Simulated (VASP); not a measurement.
# Si24H6CF2 in VASP: further runs, part 2 of 2

VASP 6.6.1. Earlier steps stand in the parts before.

## (3) Single point, PBEsol

INCAR reads:

```
ALGO     = Normal         # electronic algorithm
EDIFF    = 1E-7           # SCF threshold, eV
ENCUT    = 520            # plane-wave cutoff, eV
GGA      = PS             # functional
ISIF     = 2              # what is computed and relaxed
ISMEAR   = -1             # smearing method
LASPH    = True           # aspherical terms in the spheres
LCHARG   = False          # write CHGCAR
LREAL    = Auto         
LWAVE    = False          # write WAVECAR
NBANDS   = 82             # bands
NELM     = 80             # most SCF steps
PREC     = Accurate       # precision mode
SIGMA    = 0.05           # smearing width, eV
```

KPOINTS reads:

```
k-points
0
Gamma
  1 2 1
```

POSCAR reads:

```
Si24H6CF2
1.0
   11.5187690000      0.0000000000      0.0000000000
    3.8395900000      6.6503650000      0.0000000000
    0.0000000000      0.0000000000     20.4187650000
H Si C F
6 24 1 2
Direct
    0.1111112624      0.1666675438      0.0489745585
    0.4444454929      0.1666675438      0.0489745585
    0.7777797233      0.1666675438      0.0489745585
    0.1111108194      0.6666701752      0.0489745585
    0.4444450498      0.6666701752      0.0489745585
    0.7777792802      0.6666701752      0.0489745585
    0.1111112624      0.1666675438      0.1224363961
    0.4444454929      0.1666675438      0.1224363961
    0.7777797233      0.1666675438      0.1224363961
    0.1111108194      0.6666701752      0.1224363961
    0.4444450498      0.6666701752      0.1224363961
    0.7777792802      0.6666701752      0.1224363961
   -0.1097059733      0.3306284693      0.1617531717
    0.2209643331      0.3335155288      0.1576001291
    0.5555529191      0.3326433963      0.1580849772
   -0.1119393121      0.8336835647      0.1592260844
    0.2219507519      0.8314430862      0.1598529588
    0.5564998114      0.8337888221      0.1600145748
   -0.1149983964      0.3525220044      0.2796692160
    0.2286143660      0.3214259668      0.2728764448
    0.5535165344      0.3525821515      0.2760059191
   -0.1132273020      0.8436679791      0.2764271003
    0.2278555585      0.8636819182      0.2772596678
    0.5378473760      0.8565394531      0.2768825637
    0.0022122285      0.0116986060      0.2917561371
    0.3308009901      0.0172622104      0.3314059396
    0.6584742254      0.0145555921      0.2919128557
    0.0051750054      0.5083330013      0.2997096054
    0.3258628647      0.5210089973      0.2664118031
    0.6602976513      0.5223171961      0.3026382840
    0.3633157753      0.4953261964      0.4350752849
    0.3006165340      0.6546708339      0.4727856949
    0.4640399939      0.3667918979      0.4716445877
```

Potentials or basis: VASP PAW PBE potentials, release 64 (H, Si, C, F).

The run is started by

```sh
$ cat potpaw_PBE.64/H/POTCAR potpaw_PBE.64/Si/POTCAR potpaw_PBE.64/C/POTCAR potpaw_PBE.64/F/POTCAR > POTCAR
$ mpirun -np 1 vasp_std > vasp.out
```

OUTCAR:

```text
EDIFF = 1E-7
   ENCUT = 520
   GGA = PS
   ISIF = 2
   ISMEAR = -1
   LASPH = True
   LREAL = Auto
   NELM = 80
   PREC = Accurate

 ion  position               nearest neighbor table
   1  0.111  0.167  0.049-   7 1.50
   2  0.444  0.167  0.049-   8 1.50
   3  0.778  0.167  0.049-   9 1.50
   4  0.111  0.667  0.049-  10 1.50
   5  0.444  0.667  0.049-  11 1.50
   6  0.778  0.667  0.049-  12 1.50
   7  0.111  0.167  0.122-   1 1.50  14 2.32  13 2.34  17 2.36
   8  0.444  0.167  0.122-   2 1.50  15 2.33  14 2.34  18 2.34
[... 415 lines left out ...]
  Total       13.5734946      1.6803439     -0.1085468      2.6054766      0.1863512      0.1000441
  in kB       13.9034070      1.7211857     -0.1111851      2.6688044      0.1908806      0.1024758
  external PRESSURE =       5.1711359 kB  Pullay stress =       0.0000000 kB

 VOLUME and BASIS-vectors are now :
 -----------------------------------------------------------------------------
  energy-cutoff  :      520.00
  volume of cell :     1564.16
      direct lattice vectors                 reciprocal lattice vectors
    11.518769000  0.000000000  0.000000000     0.086814832 -0.050122567  0.000000000
     3.839590000  6.650365000  0.000000000     0.000000000  0.150367687  0.000000000
     0.000000000  0.000000000 20.418765000     0.000000000  0.000000000  0.048974558

 POSITION                                       TOTAL-FORCE (eV/Angst)
 -----------------------------------------------------------------------------------
      1.91980      1.10840      1.00000        -0.096204      0.035726     -0.149612
      5.75940      1.10840      1.00000         0.047353      0.006929     -0.179807
      9.59900      1.10840      1.00000         0.072888      0.034556     -0.137854
      3.83960      4.43360      1.00000         0.003775      0.083562     -0.137771
      7.67920      4.43360      1.00000         0.075759      0.046733     -0.172251
     11.51880      4.43360      1.00000        -0.008858     -0.024701     -0.111336
[... 25 lines left out ...]
      5.97640      4.35380      9.65370        -0.134651      0.340936     -0.024972
      6.75350      2.43930      9.63040         0.155211     -0.338790     -0.044730
 -----------------------------------------------------------------------------------
    total drift:                               -0.000072      0.005240     -0.013251

  FREE ENERGIE OF THE ION-ELECTRON SYSTEM (eV)
  ---------------------------------------------------
  free  energy   TOTEN  =      -162.1622682374 eV

  energy  without entropy=     -162.0259107798  energy(sigma->0) =     -162.09408951
```

OSZICAR:

```text
N       E                     dE             d eps       ncg     rms          rms(c)
DAV:   1     0.715766702266E+03    0.71577E+03   -0.39393E+04   328   0.107E+03
DAV:   2    -0.566427296023E+02   -0.77241E+03   -0.74630E+03   448   0.207E+02
DAV:   3    -0.163695893065E+03   -0.10705E+03   -0.10476E+03   408   0.742E+01
[... 22 lines left out ...]
DAV:  26    -0.162162266138E+03   -0.34913E-05   -0.12563E-07   304   0.537E-04    0.119E-04
DAV:  27    -0.162162267778E+03   -0.16401E-05   -0.99911E-08   296   0.427E-04    0.965E-05
DAV:  28    -0.162162268079E+03   -0.30144E-06   -0.55790E-09   280   0.192E-04    0.412E-05
DAV:  29    -0.162162268203E+03   -0.12369E-06    0.87466E-11   240   0.135E-04    0.275E-05
DAV:  30    -0.162162268237E+03   -0.34640E-07    0.71743E-09   216   0.876E-05
   1 F= -.16216227E+03 E0= -.16209409E+03  d E =-.136357E+00
```

stdout:

```text
POSCAR found type information on POSCAR H SiC F
 POSCAR found :  4 types and      33 ions
 scaLAPACK will be used
 -----------------------------------------------------------------------------
|                                                                             |
|                                                                             |
|     You enforced a specific xc type in the INCAR file but a different       |
|     I HOPE YOU KNOW WHAT YOU ARE DOING!                                     |
|                                                                             |
 -----------------------------------------------------------------------------

 LDA part: xc-table for (Slater+PW92), standard interpolation
 POSCAR, INCAR and KPOINTS ok, starting setup
 FFT: planning ... GRIDC
 FFT: planning ... GRID_SOFT
 FFT: planning ... GRID
 WAVECAR not read
 entering main loop
```

It took 27 min on 1 thread of Intel Xeon 8259CL, shared host; peak memory 1.6 GiB.

Results:

| Item | Value |
| --- | --- |
| Free energy | -162.1623 eV |
| Largest force | 0.532 eV/Å |
| Band gap on the k mesh | zero (filled and empty bands touch) |

Forces in eV/Å, atoms in the order of the input:
```
H   -0.096  0.036 -0.150
H    0.047  0.007 -0.180
H    0.073  0.035 -0.138
H    0.004  0.084 -0.138
H    0.076  0.047 -0.172
H   -0.009 -0.025 -0.111
Si  -0.104 -0.167  0.041
Si  -0.051 -0.011 -0.002
Si   0.100 -0.039  0.264
Si  -0.034 -0.052  0.234
Si   0.038  0.044  0.104
Si  -0.036 -0.153  0.420
Si  -0.002  0.003 -0.098
Si   0.079 -0.065  0.143
Si  -0.095  0.047  0.170
Si   0.012  0.009  0.045
Si   0.092  0.030  0.062
Si  -0.125  0.065  0.104
Si  -0.089 -0.043 -0.371
Si  -0.014  0.017 -0.352
Si  -0.153  0.043 -0.278
Si  -0.068  0.038 -0.449
Si  -0.172 -0.090 -0.124
Si  -0.011  0.015 -0.408
Si   0.121  0.015 -0.088
Si   0.067  0.049  0.526
Si   0.096  0.004 -0.005
Si   0.085 -0.053  0.211
Si   0.055  0.071  0.417
Si   0.144  0.046  0.467
C   -0.049 -0.007 -0.075
F   -0.135  0.341 -0.025
F    0.155 -0.339 -0.045
```

Levels at points of the mesh, in eV from the Fermi level:
```csv
k point,band 56,band 57,band 58,band 59,band 60,band 61,band 62,band 63,band 64,band 65
"(0.00, 0.00, 0.00)",-0.74,-0.53,-0.44,-0.26,-0.06,0.00,0.05,0.46,0.66,0.76
"(0.00, 0.50, 0.00)",-1.24,-1.19,-0.63,-0.16,0.00,0.29,0.33,0.53,0.72,1.45
```

Caveat: the k points lie up to 0.57 Å⁻¹ apart; there is no dipole correction, which matters where the two faces differ; the PAW data sets were made with another functional, which shifts forces and pressure a little.

## (4) Single point, PBEsol

INCAR reads:

```
PREC     = Accurate       # precision mode
ENCUT    = 520            # plane-wave cutoff, eV
EDIFF    = 1E-7           # SCF threshold, eV
ISMEAR   = -1             # smearing method
SIGMA    = 0.05           # smearing width, eV
LREAL    = Auto         
LASPH    = True           # aspherical terms in the spheres
NELM     = 100            # most SCF steps
ALGO     = Normal         # electronic algorithm
ISIF     = 2              # what is computed and relaxed
LWAVE    = False          # write WAVECAR
LCHARG   = False          # write CHGCAR
GGA      = PS             # functional
NBANDS   = 82             # bands
```

KPOINTS reads:

```
regular mesh
0
Gamma
  1 2 1
```

POSCAR reads:

```
Si24H6CF2
1.0
   11.5187690000      0.0000000000      0.0000000000
    3.8395900000      6.6503650000      0.0000000000
    0.0000000000      0.0000000000     20.4187650000
H Si C F
6 24 1 2
Direct
    0.1111112624      0.1666675438      0.0489745585
    0.4444454929      0.1666675438      0.0489745585
    0.7777797233      0.1666675438      0.0489745585
    0.1111108194      0.6666701752      0.0489745585
    0.4444450498      0.6666701752      0.0489745585
    0.7777792802      0.6666701752      0.0489745585
    0.1111112624      0.1666675438      0.1224363961
    0.4444454929      0.1666675438      0.1224363961
    0.7777797233      0.1666675438      0.1224363961
    0.1111108194      0.6666701752      0.1224363961
    0.4444450498      0.6666701752      0.1224363961
    0.7777792802      0.6666701752      0.1224363961
   -0.1105685636      0.3351695734      0.1595493165
    0.2219753437      0.3323576977      0.1594709572
    0.5579765440      0.3293052336      0.1606463466
   -0.1097728929      0.8293980857      0.1526047241
    0.2195245304      0.8398937502      0.1685214556
    0.5527623330      0.8369014332      0.1639031548
   -0.1327473670      0.3823549534      0.2767993069
    0.2284803075      0.3207342755      0.2755749430
    0.5611652136      0.3865953222      0.2765544341
   -0.1143392326      0.8478632376      0.2676361670
    0.2264819608      0.8863724021      0.2903309774
    0.5356445538      0.8595016965      0.2828182801
    0.0005970851      0.0335771044      0.2689339928
    0.3372064318      0.0409150475      0.3467594637
    0.6484819258      0.0399226208      0.2770931543
    0.0021944931      0.5127688480      0.3046609332
    0.3278903216      0.5250839616      0.3105868548
    0.6634287861      0.5434739296      0.3434047064
    0.3730068486      0.4985741384      0.3866541390
    0.3231472506      0.6630763875      0.4219060261
    0.4880769393      0.3630477425      0.4101570296
```

The run is started by

```sh
$ cat potpaw_PBE.64/H/POTCAR potpaw_PBE.64/Si/POTCAR potpaw_PBE.64/C/POTCAR potpaw_PBE.64/F/POTCAR > POTCAR
$ mpirun -np 1 vasp_std > vasp.out
```

Run time: 29 min. Hardware: 1 thread of Intel Xeon 8259CL, shared host; peak memory 1.6 GiB.

It converged, with:

- Free energy: -162.7904 eV
- Largest force: 7.983 eV/Å
- Band gap on the k mesh: 0.05 eV (least direct gap 0.09 eV)

Forces on the atoms (eV/Å):
```
H   -0.010 -0.035 -0.125
H    0.092  0.054 -0.130
H    0.018  0.133 -0.183
H    0.242  0.021 -0.133
H   -0.042  0.083 -0.185
H   -0.152  0.017 -0.179
Si   0.067 -0.255  0.322
Si  -0.035 -0.186  0.277
Si   0.204 -0.014 -0.100
Si   0.596 -0.031  0.410
Si  -0.212  0.134  0.489
Si  -0.655  0.126 -0.014
Si  -0.097  0.010  0.204
Si   0.213  0.124  0.170
Si  -0.172  0.354  0.227
Si  -0.052  0.204  0.427
Si   0.052 -0.104 -0.185
Si   0.054 -0.087  0.144
Si  -0.124 -0.258  0.038
Si   0.161  0.208 -0.029
Si  -0.108 -0.194  0.029
Si   0.169  0.220  0.010
Si  -0.071 -0.754 -0.481
Si   0.455 -0.277 -0.346
Si  -0.369  0.059  0.478
Si  -0.405 -0.228 -0.464
Si   0.368  0.083  0.136
Si   0.065  0.273 -0.188
Si  -2.240  0.885 -7.611
Si  -0.111 -0.146 -0.846
C    1.573 -0.060  4.596
F   -0.004  0.930  1.853
F    0.531 -1.292  1.388
```

Levels at points of the mesh, in eV from the valence-band top:
| k point | band 57 | band 58 | band 59 | band 60 | band 61 | band 62 | band 63 | band 64 |
| --- | --- | --- | --- | --- | --- | --- | --- | --- |
| (0.00, 0.00, 0.00) | -0.79 | -0.50 | -0.28 | -0.14 | 0.05 | 0.19 | 0.53 | 1.03 |
| (0.00, 0.50, 0.00) | -1.04 | -0.89 | -0.67 | 0.00 | 0.09 | 0.32 | 0.72 | 1.49 |

Caveat: the k points lie up to 0.57 Å⁻¹ apart; there is no dipole correction, which matters where the two faces differ; the PAW data sets were made with another functional, which shifts forces and pressure a little.

## (5) Overview

```tsv
cell	gap on the mesh (eV)	largest force (eV/Å)
as given, atomic positions A	none	0.61
as given, atomic positions B	none	0.53
as given, atomic positions C	0.05	7.98
```

Alike in all rows: task single point; level PBEsol; potentials or basis VASP PAW PBE potentials, release 64 (H, Si, C, F); no spin polarisation; k mesh 1 × 2 × 1; cutoff (eV) 520; smearing fermi-dirac 0.05 eV.

Caveats: all runs use coarse meshes; there is no dipole correction, which matters where the two faces differ; the PAW data sets were made with another functional, which shifts forces and pressure a little.

Total energies depend on the potentials used, so only differences within one code and one set of settings carry meaning.
